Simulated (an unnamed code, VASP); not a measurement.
## Ir (Ir wire along [110], 4 atoms a period) in two plane-wave programs

One calculation is typed for both programs; each brings its own data sets. How far apart do they land? Of the first pair: The structure shown is the start of the unnamed-code relaxation below; VASP solves that cell, so the two are compared at the walk's first step.

Program: the unnamed code. Level of theory: plane waves, with VASP 6.6.1 beside it; PBE. Results are calculated unless marked as measured.

### 1. Starting point

The cell holds 4 atoms: 4 Ir. Cell: a = 10.670 Å, b = 9.537 Å, c = 2.737 Å, α = 90.0°, β = 90.0°, γ = 90.0°. Vacuum lies along a and b. The structure's axis is c.

### 2. The unnamed code: relaxation, PBE

The unnamed code runs on its PAW soft_1 files.

The two programs are compared at the cell with which this relaxation starts, whose forces are those of its first step.

Contents of input.yaml:

```yaml
crystal:
  lattice:
    - [10.67, 0.0, 0.0]
    - [0.0, 9.537, 0.0]
    - [0.0, 0.0, 2.7365032432]
  atoms:
    - { symbol: Ir, position: [0.318650422, 0.499973956, 0.0] }
    - { symbol: Ir, position: [0.681349578, 0.499973956, 0.0] }
    - { symbol: Ir, position: [0.5, 0.356506239, 0.5] }
    - { symbol: Ir, position: [0.5, 0.643441674, 0.5] }
kpoints:
  mp_grid: { grid: [1, 1, 30] }
scf:
  occupations: { method: fermi_dirac, width: 0.05 }
hamiltonian:
  xc: pbe
  pseudopotentials: { kind: paw, paw: { folder: soft_1 } }
relax:
  cell: { fix: [a, b, alpha, beta, gamma] }
  max_steps: 45
  f_tol: 0.03
```

On the command line:

```
> dft run input.yaml --threads 4 --pin off --max-ram 16384MiB --backend cpu --events-out ev --progress --plain --runs-dir out
```

Numbers of over 12 decimals in the logs are rounded to 6 here.

The program printed:

```text
Engine: dft, aarch64-unknown-linux-gnu
Pseudopotentials: kind: paw
Pseudopotential: Ir, paw, valence charge 17, recommended cutoff 420 eV (normal), soft_1/Ir.paw
Functional definition: PBE
  parameter kappa = 0.804
  parameter beta = 0.066725
  exchange = pbe_x(kappa = kappa, mu = beta*pi^2/3)
  correlation = pbe_c(beta = beta)
Crystal: 4 atoms, lattice volume = 278.466 Å³
Basis set: ecut = 420 eV, 5469 PW (Γ), exchange–correlation on 144×128×40 points (8 copies of the dense FFT grid, shifted against one another)
Bands: 41, of which v1, the nominal top of the filled ones, is band 34 counted from 1 (33 counted from 0)
Symmetry: 8 space group operations
Space group: Pmmm (ITA 47), of the structure as read, at distance tolerance 6.5e-5 Å
k-points: 16 of 30
Non-local potential: Ir, projectors of the file, l = 0: 3, l = 1: 2, l = 2: 2, l = 3: 1
PAW form: soft (Blöchl's): semilocal exchange-correlation on the pseudo side does not see the compensation charge
PAW one-centre angular grid: Ir, 590 points (default); XC on 64 Gauss nodes
Initial density: superposition of atomic densities (neutral atoms: chi_scale 0, normalization atom)
Initial wavefunctions: pseudopotential atomic-orbital guess
Functional: x = pbe(κ = 0.804, μ = 0.219515), c = pbe(β = 0.066725)
SCF iter   1: F=—  HF=-47739.622512 eV  |F-HF|=—  |Δ(HF+E_count)|=         —  Δρ=2.72e-2  dr2=5.19e0  ethr=3.10e-3  ⟨swp⟩=8.5  Hψ=2957  notcnv=0
preconditioner: auto → LDOS  [metal: Δε(μ)=0.014 eV  Ē_g=4.474 eV  σ=0.050 eV  W_gap=0.07  n_scr=36 (ndim 8)  ℏωp=13.4 eV  f_vac=0.612  D(μ)=14.74/eV (n_scr^D=152)  β→1.0]
SCF iter   2: F=—  HF=-47740.054494 eV  |F-HF|=—  |Δ(HF+E_count)|=   4.32e-1  Δρ=2.77e-2  dr2=7.51e0  ethr=3.10e-3  ⟨swp⟩=3.4  Hψ=1769  notcnv=0  defer=3
SCF iter   3: F=—  HF=-47738.626339 eV  |F-HF|=—  |Δ(HF+E_count)|=    1.43e0  Δρ=6.29e-3  dr2=2.09e-1  ethr=3.10e-3  ⟨swp⟩=3.4  Hψ=1379  notcnv=0  defer=3
SCF iter   4: F=—  HF=-47738.602679 eV  |F-HF|=—  |Δ(HF+E_count)|=   2.37e-2  Δρ=1.91e-3  dr2=1.20e-2  ethr=3.07e-4  ⟨swp⟩=2.2  Hψ=1142  notcnv=0  defer=3
SCF iter   5: F=—  HF=-47738.602078 eV  |F-HF|=—  |Δ(HF+E_count)|=   6.01e-4  Δρ=9.57e-4  dr2=2.67e-3  ethr=1.77e-5  ⟨swp⟩=2.0  Hψ=1030  notcnv=0  defer=3
SCF iter   6: F=—  HF=-47738.602009 eV  |F-HF|=—  |Δ(HF+E_count)|=   6.93e-5  Δρ=3.53e-4  dr2=4.94e-4  ethr=3.92e-6  ⟨swp⟩=2.2  Hψ=950  notcnv=0  defer=3
SCF iter   7: F=—  HF=-47738.601963 eV  |F-HF|=—  |Δ(HF+E_count)|=   4.62e-5  Δρ=9.05e-5  dr2=4.54e-5  ethr=7.27e-7  ⟨swp⟩=2.4  Hψ=979  notcnv=0  defer=3
SCF iter   8: F=—  HF=-47738.602048 eV  |F-HF|=—  |Δ(HF+E_count)|=   8.51e-5  Δρ=3.63e-5  dr2=3.62e-6  ethr=6.68e-8  ⟨swp⟩=2.1  Hψ=927  notcnv=0  defer=3
SCF iter   9: F=—  HF=-47738.602051 eV  |F-HF|=—  |Δ(HF+E_count)|=   2.70e-6  Δρ=1.04e-5  dr2=3.20e-7  ethr=5.32e-9  ⟨swp⟩=2.1  Hψ=968  notcnv=0  defer=3
SCF iter  10: F=-47738.602051 eV  HF=-47738.602051 eV  |F-HF|=6.26e-9  |Δ(HF+E_count)|=   2.71e-7  Δρ=2.51e-6  dr2=1.29e-8  ethr=1.47e-10  ⟨swp⟩=5.0  Hψ=2426  notcnv=0
SCF 1 converged in 10 iterations: F = -47738.602051 eV  dr2 = 1.29e-8
  greatest PAW one-centre occupation: 1.000 electrons in one spin orbital (limit 2), on the Ir atom at site 3 (counted from 0), in its partial waves of l = 0
relax step   1: F+E_penalty+E_count = -47738.60205079 eV  Δ(F+E_penalty+E_count) = +0.000e0 eV  max|allowed force component| = 2.965e0 eV/Å  Δτ_max = 0.0000 Å  P = -6.506 GPa  Ω = 278.466 Å³  fix = [a, b, alpha, beta, gamma]  reactions: a -5.383, b -4.552 GPa  (10 SCF iters, dr2 threshold 1.00e-7 eV, accepted)
[...]
relax step   4: F+E_penalty+E_count = -47739.67780983 eV  Δ(F+E_penalty+E_count) = -7.343e-2 eV  max|allowed force component| = 4.071e-1 eV/Å  Δτ_max = 0.0400 Å  P = -0.193 GPa  Ω = 261.810 Å³  energy of the carried Pulay correction = +1.642e-3 eV  fix = [a, b, alpha, beta, gamma]  reactions: a -0.288, b -0.513 GPa  (6 SCF iters, dr2 threshold 4.00e-7 eV, accepted)
[...]
relax step   5: F+E_penalty+E_count = -47739.68478350 eV  Δ(F+E_penalty+E_count) = -6.974e-3 eV  max|allowed force component| = 2.151e-2 eV/Å  Δτ_max = 0.0142 Å  P = -0.045 GPa  Ω = 262.993 Å³  energy of the carried Pulay correction = +1.520e-3 eV  fix = [a, b, alpha, beta, gamma]  reactions: a -0.022, b +0.081 GPa  (6 SCF iters, dr2 threshold 4.00e-7 eV, accepted)
[...]
relax step   6: F+E_penalty+E_count = -47739.68497793 eV  Δ(F+E_penalty+E_count) = -1.944e-4 eV  max|allowed force component| = 1.780e-2 eV/Å  Δτ_max = 0.0008 Å  P = +0.069 GPa  Ω = 262.664 Å³  energy of the carried Pulay correction = +1.554e-3 eV  fix = [a, b, alpha, beta, gamma]  reactions: a +0.065, b +0.107 GPa  (5 SCF iters, dr2 threshold 9.43e-8 eV, accepted)
[...]
relax step   7: F+E_penalty+E_count = -47739.68287331 eV  Δ(F+E_penalty+E_count) = +2.105e-3 eV  max|allowed force component| = 1.838e-2 eV/Å  Δτ_max = 0.0000 Å  P = +0.074 GPa  Ω = 262.664 Å³  fix = [a, b, alpha, beta, gamma]  reactions: a +0.071, b +0.109 GPa  stress off target by 4.11e-2 GPa on what of the cell is left free  SCF on the basis re-selected at this cell (its energy is not comparable with the rows above)  (7 SCF iters)
basis re-selected at this cell: Δ(F+E_penalty+E_count) = +2.105e-3 eV, ΔP = +0.005 GPa vs the last step (what re-selecting the basis moved, of the pressure what is left beyond the Pulay correction that the steps carried, after the strain that the cell walked since its last selection, with what the two solves' SCF thresholds leave and, on support functions, any second-order correction that the steps lacked; it is no measure of the basis error at this ecutwfc). The dense FFT grid was sized anew with the basis: this SCF ran on 72×64×18 points, the steps before it on 72×64×20, so part of this shift can come from that change (see relax.cell in the input reference). [rest of the remark cut]
SCF converged after 7 iterations
Free energy (F): -47739.682873 eV
Harris-Foulkes:  -47739.682873 eV  (|F-HF|=2.18e-11)
Internal energy: -47739.637952 eV  (E = F + TS)
E sigma→0 (E₀):  -47739.660413 eV
Entropy (-TS):   -0.044921 eV (-11.230 meV/atom)
Fermi energy:    1.586024 eV
--- Per-component energies (eV) ---
  E_band       = -1934.948100
  E_kinetic    = 2154.956302
  E_local      = -29081.507095  (includes V_loc(G=0)·N_el)
  E_nonlocal   = 764.728304
  E_hartree    = 13183.536316
  E_xc         = -912.638613
  E_vxc        = -1014.961522  (∫ρ·V_xc dr)
  E_paw        = -37062.514783  (= ΣΔE_a)
  E_vpaw       = -1125.238276  (= ΣTr[D̂ρ^β])
  E_aug_tail   = 0.001445  (compensation charges beyond the density's cutoff)
  E_ewald      = 3213.800172
  E_smearing   = -0.044921  (= −TS)
  E_closure    = -0.000000  (closes the sum)
  Σ components = -47739.682873   (vs F -47739.682873, Δ=0.00e0)
--- Forces (eV/Å), atoms counted from 1 ---
  atom   1  Ir    -0.01837829     0.00000000     0.00000000
  atom   2  Ir     0.01837829     0.00000000     0.00000000
  atom   3  Ir     0.00000000     0.00403890     0.00000000
  atom   4  Ir     0.00000000    -0.00403890     0.00000000
  max |Σ_I F_I| component: 0.00e0 eV/Å
--- Stress (GPa, compression-positive) ---
        0.070520       0.000000       0.000000
        0.000000       0.109091       0.000000
        0.000000       0.000000       0.041071
  P = ⅓ Tr σ = 0.0736 GPa (0.736 kbar)
--- Relaxed structure (6 steps of the walk, 6 accepted, 1 SCFs on fresh bases) ---
  F+E_penalty+E_count = -47739.68287331 eV   max|allowed force component| = 1.838e-2 eV/Å   (the final SCF, on the basis selected at the relaxed cell)
  cell:  # Å, volume = 262.6637 Å³
    - [10.67, 0.0, 0.0]
    - [0.0, 9.537, 0.0]
    - [0.0, 0.0, 2.581213]
  atoms:
    - { symbol: Ir, position: [0.322860, 0.49997395625, 0.0] }
    - { symbol: Ir, position: [0.677140, 0.49997395625, 0.0] }
    - { symbol: Ir, position: [0.5, 0.369480, 0.5] }
    - { symbol: Ir, position: [0.5, 0.630468, 0.5] }
```

Run time: 18 s. Hardware: 4 threads of Arm Neoverse V1, shared host; peak memory 0.64 GiB.

Reading the cycles: dr2 is the Hartree energy of the density residual (eV), the measure of convergence; HF is the Harris–Foulkes estimate of the energy, which meets the free energy F at convergence.

### 3. VASP: single point, PBE, start cell, pair 1

The same cell, functional, mesh and smearing now go to VASP, with its own data sets.

Lines of VASP's logs that name or quote its potential files are left out.

Contents of INCAR:

```
SYSTEM = Ir
PREC = Accurate
ENCUT = 400
EDIFF = 1E-06
NELM = 120
ISMEAR = -1
SIGMA = 0.05
LREAL = .FALSE.
ALGO = Normal
GGA = PE
NBANDS = 24
LASPH = .TRUE.
LORBIT = 11
LWAVE = .FALSE.
LCHARG = .FALSE.
ISIF = 2
GGA_COMPAT = .FALSE.
```

Contents of POSCAR:

```
Ir
1.0
   10.6700000000      0.0000000000      0.0000000000
    0.0000000000      9.5370000000      0.0000000000
    0.0000000000      0.0000000000      2.7365030000
Ir
4
Direct
    0.3186504217      0.4999739960      0.0000000000
    0.6813495783      0.4999739960      0.0000000000
    0.5000000000      0.3565062389      0.5000001827
    0.5000000000      0.6434416483      0.5000001827
```

Contents of KPOINTS:

```
Automatic mesh
0
Gamma
1 1 30
0 0 0
```

PAW data sets: Ir (PBE family, release 64).

On the command line:

```
> mpirun -np 1 vasp_std
```

The program printed:

```text
[banner, memory and clock lines left out]
running    1 mpi-ranks, on    1 nodes
 distrk:  each k-point on    1 cores,    1 groups
 distr:  one band on    1 cores,    1 groups

 POSCAR found type information on POSCAR Ir
 POSCAR found :  1 types and       4 ions
 LDA part: xc-table for (Slater+PW92), standard interpolation
 POSCAR, INCAR and KPOINTS ok, starting setup
 FFT: planning ... GRIDC
 FFT: planning ... GRID_SOFT
 FFT: planning ... GRID
 WAVECAR not read
 entering main loop
       N       E                     dE             d eps       ncg     rms          rms(c)
DAV:   1     0.235836215427E+03    0.23584E+03   -0.11277E+04   768   0.957E+02
DAV:   2     0.335535475222E+01   -0.23248E+03   -0.21137E+03   872   0.296E+02
DAV:   3    -0.268605945414E+02   -0.30216E+02   -0.27930E+02  1088   0.871E+01
DAV:   4    -0.285743140272E+02   -0.17137E+01   -0.16591E+01   864   0.256E+01
DAV:   5    -0.286609240880E+02   -0.86610E-01   -0.85798E-01  1048   0.410E+00    0.164E+01
DAV:   6    -0.271051445010E+02    0.15558E+01   -0.63686E+00  1024   0.207E+01    0.928E+00
DAV:   7    -0.292716908733E+02   -0.21665E+01   -0.18412E+01  1216   0.342E+01    0.144E+01
DAV:   8    -0.267465629325E+02    0.25251E+01   -0.64297E+00  1360   0.260E+01    0.148E+00
DAV:   9    -0.267495887728E+02   -0.30258E-02   -0.22987E-01   800   0.330E+00    0.906E-01
DAV:  10    -0.267468502624E+02    0.27385E-02   -0.15984E-02  1136   0.996E-01    0.181E-01
DAV:  11    -0.267467307195E+02    0.11954E-03   -0.65413E-04   912   0.221E-01    0.104E-01
DAV:  12    -0.267466770829E+02    0.53637E-04   -0.18937E-04   928   0.879E-02    0.610E-02
DAV:  13    -0.267466560590E+02    0.21024E-04   -0.10261E-04  1016   0.939E-02    0.197E-02
DAV:  14    -0.267467061122E+02   -0.50053E-04   -0.20023E-05   888   0.246E-02    0.154E-02
DAV:  15    -0.267467925732E+02   -0.86461E-04   -0.20795E-05   800   0.294E-02    0.425E-03
DAV:  16    -0.267468219197E+02   -0.29347E-04   -0.32830E-06   696   0.127E-02    0.307E-03
DAV:  17    -0.267468429738E+02   -0.21054E-04   -0.20582E-06   576   0.863E-03    0.298E-03
DAV:  18    -0.267468500886E+02   -0.71148E-05   -0.70794E-07   528   0.369E-03    0.139E-03
DAV:  19    -0.267468520902E+02   -0.20016E-05   -0.28885E-07   552   0.260E-03    0.538E-04
DAV:  20    -0.267468522588E+02   -0.16862E-06   -0.51263E-08   400   0.128E-03
   1 F= -.26746852E+02 E0= -.26697068E+02  d E =-.995683E-01
```

(Continued in part 2 of 2.)

[Lines on the potential files, build, host, timing and source positions are cut from VASP's logs without a mark.]

[Logs are printed without paths, hosts, clocks, repeated set-up lines and the standing remarks that a program may print on its own settings, such as how far it seeks lower states.]

[Hosts, paths, dates, database ids (printed as entryN), source tags and the programs' standing remarks are cut or masked in the printed files.]

[VASP runs that did not converge can be left out without a line of their own.]
